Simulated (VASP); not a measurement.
Level of theory: PBE GGA, VASP's PBE PAW potentials (set 64) (plane waves; VASP).

Input for VASP

**INCAR**
```
SYSTEM = CoPdO2
PREC = Accurate
ENCUT = 400
EDIFF = 1E-6
NELM = 100
ALGO = Normal
LREAL = .FALSE.
LASPH = .TRUE.
ISMEAR = -1
SIGMA = 0.1
GGA = PE
LMAXMIX = 4
LWAVE = .FALSE.
LCHARG = .FALSE.
ISIF = 2
ISPIN = 2
LORBIT = 11
```

POSCAR:
```
CoPdO2
1
    1.3963270000     0.8061700000     5.8106130000
   -1.3963270000     0.8061700000     5.8106130000
    0.0000000000    -1.6123400000     5.8106130000
Co Pd O
1 1 2
Direct
  0.5000000000   0.5000000000   0.5000000000
  0.0000000000   0.0000000000   0.0000000000
  0.8875260000   0.8875260000   0.8875260000
  0.1124740000   0.1124740000   0.1124740000
```

KPOINTS:
```
Automatic mesh
0
Gamma
9 9 9
0 0 0
```

POTCAR, in this order: Co Pd O (PBE.64 set). Program: vasp_std. The INCAR's line for the spin-polarised start is left out here.

The run wrote:

### OSZICAR
```
       N       E                     dE             d eps       ncg     rms          rms(c)
DAV:   1     0.227143135299E+03    0.22714E+03   -0.13367E+04  7172   0.137E+03
DAV:   2    -0.115093311541E+02   -0.23865E+03   -0.21704E+03  7670   0.346E+02
DAV:   3    -0.302196663647E+02   -0.18710E+02   -0.18190E+02  8239   0.113E+02
DAV:   4    -0.305519351980E+02   -0.33227E+00   -0.33176E+00  8115   0.157E+01
DAV:   5    -0.305605185433E+02   -0.85833E-02   -0.85827E-02  8695   0.249E+00    0.338E+01
DAV:   6    -0.532340781263E+02   -0.22674E+02   -0.22283E+02  9175   0.180E+02    0.770E+01
DAV:   7    -0.299106229557E+02    0.23323E+02   -0.24819E+01  9485   0.928E+01    0.278E+01
DAV:   8    -0.257216728282E+02    0.41890E+01   -0.17112E+01  9964   0.117E+02    0.138E+01
DAV:   9    -0.257117577130E+02    0.99151E-02   -0.34160E+00  8615   0.169E+01    0.854E+00
DAV:  10    -0.254529073603E+02    0.25885E+00   -0.95940E-01 10577   0.163E+01    0.344E+00
DAV:  11    -0.255008985179E+02   -0.47991E-01   -0.16605E-01  8283   0.439E+00    0.228E+00
DAV:  12    -0.255000891310E+02    0.80939E-03   -0.12756E-02  9076   0.205E+00    0.139E+00
DAV:  13    -0.255066465631E+02   -0.65574E-02   -0.73654E-03  9859   0.173E+00    0.333E-01
DAV:  14    -0.255063432464E+02    0.30332E-03   -0.18901E-03  9386   0.578E-01    0.163E-01
DAV:  15    -0.255061542853E+02    0.18896E-03   -0.74936E-04 10788   0.374E-01    0.615E-02
DAV:  16    -0.255061741856E+02   -0.19900E-04   -0.10469E-04 10739   0.148E-01    0.481E-02
DAV:  17    -0.255061622717E+02    0.11914E-04   -0.46270E-05 10576   0.139E-01    0.122E-02
DAV:  18    -0.255061622907E+02   -0.19061E-07   -0.43581E-06  7569   0.288E-02
   1 F= -.25506162E+02 E0= -.25492558E+02  d E =-.272077E-01  mag=     0.0000
```

**OUTCAR**
```
------------------------ aborting loop because EDIFF is reached ----------------------------------------
  FORCE on cell =-STRESS in cart. coord.  units (eV):
  Direction    XX          YY          ZZ          XY          YZ          ZX
  --------------------------------------------------------------------------------------
  Total        2.6239365      2.6239380      4.0529427      0.0000000      0.0000000      0.0000000
  in kB      107.1215723    107.1216336    165.4604033      0.0000000      0.0000000      0.0000000
  external PRESSURE =     126.5678697 kB  Pullay stress =       0.0000000 kB
  volume of cell :       39.25
      direct lattice vectors                 reciprocal lattice vectors
     1.396327000  0.806170000  5.810613000     0.358082312  0.206738860  0.057366294
    -1.396327000  0.806170000  5.810613000    -0.358082312  0.206738860  0.057366294
     0.000000000 -1.612340000  5.810613000     0.000000000 -0.413477720  0.057366294
 POSITION                                       TOTAL-FORCE (eV/Angst)
 -----------------------------------------------------------------------------------
      0.00000      0.00000      8.71592         0.000000      0.000000     -0.000000
      0.00000      0.00000      0.00000         0.000000      0.000000     -0.000000
      0.00000      0.00000     15.47121         0.000000      0.000000      0.166607
      0.00000      0.00000      1.96063         0.000000     -0.000000     -0.166607
 -----------------------------------------------------------------------------------
    total drift:                               -0.000000     -0.000000      0.000000
  FREE ENERGIE OF THE ION-ELECTRON SYSTEM (eV)
  ---------------------------------------------------
  free  energy   TOTEN  =       -25.5061622907 eV

  energy  without entropy=      -25.4789545754  energy(sigma->0) =      -25.49255843

 total charge

# of ion       s       p       d       tot
------------------------------------------
    1        0.460   0.734   7.396   8.590
    2        0.507   0.526   8.488   9.520
    3        1.586   3.492   0.000   5.079
    4        1.586   3.492   0.000   5.079
--------------------------------------------------
tot          4.140   8.243  15.884  28.267

 magnetization (x)

# of ion       s       p       d       tot
------------------------------------------
    1        0.000   0.000   0.000   0.000
    2       -0.000  -0.000  -0.000  -0.000
    3       -0.000  -0.000   0.000  -0.000
    4       -0.000  -0.000   0.000  -0.000
--------------------------------------------------
tot         -0.000  -0.000   0.000  -0.000
```
(Selected blocks of OUTCAR.)

OUTCAR:
```
 val. band max:        8.2359922962   @ k =   0.4444   0.4444   0.2222

 cond. band min:       8.8440698261   @ k =   0.4444   0.4444  -0.0000


 Fermi energy:         8.7706993435

 spin component 1

 k-point     1 :       0.0000    0.0000    0.0000
  band No.  band energies     occupation
      1     -12.8674      1.00000
      2     -10.7872      1.00000
      3      -0.4600      1.00000
      4       2.1239      1.00000
      5       2.1239      1.00000
      6       3.1697      1.00000
      7       4.4914      1.00000
      8       5.6388      1.00000
      9       5.6388      1.00000
     10       5.8377      1.00000
     11       5.8377      1.00000
     12       6.7769      1.00000
     13       6.7769      1.00000
     14       7.0658      1.00000
     15       7.0658      1.00000
     16       7.5837      0.99999
     17      10.8864      0.00000
     18      10.8864      0.00000
     19      11.9041      0.00000
     20      15.1437      0.00000
     21      18.5537      0.00000

 k-point     2 :       0.1111   -0.0000    0.0000
  band No.  band energies     occupation
      1     -12.7138      1.00000
      2     -10.7791      1.00000
      3      -0.2940      1.00000
      4       1.7827      1.00000
      5       2.2036      1.00000
      6       3.4069      1.00000
      7       4.7455      1.00000
      8       4.9753      1.00000
      9       5.2012      1.00000
     10       5.7331      1.00000
     11       6.0940      1.00000
     12       6.5921      1.00000
     13       6.7827      1.00000
     14       7.2035      1.00000
     15       7.4017      1.00000
     16       7.6391      0.99999
     17      10.5797      0.00000
     18      10.7739      0.00000
     19      12.0900      0.00000
     20      15.7807      0.00000
     21      18.9006      0.00000

 k-point     3 :       0.2222    0.0000   -0.0000
  band No.  band energies     occupation
      1     -12.2984      1.00000
...
```

At this cut-off the stress carries a Pulay error, which pulls relaxed volumes low. The run has a spin-polarised start. Other spin orders were not tried in this run.

The run gives a metal: a partly filled band crosses the Fermi level, and the band edges printed above are only levels on the k-mesh on either side of it, not the edges of a gap.

The structure comes from a computed database's CoPdO2 entry, with its cell scaled, and is under strong compression here, as the printed pressure shows; how it stands against other phases isn't given here. The cell was not relaxed at this level.
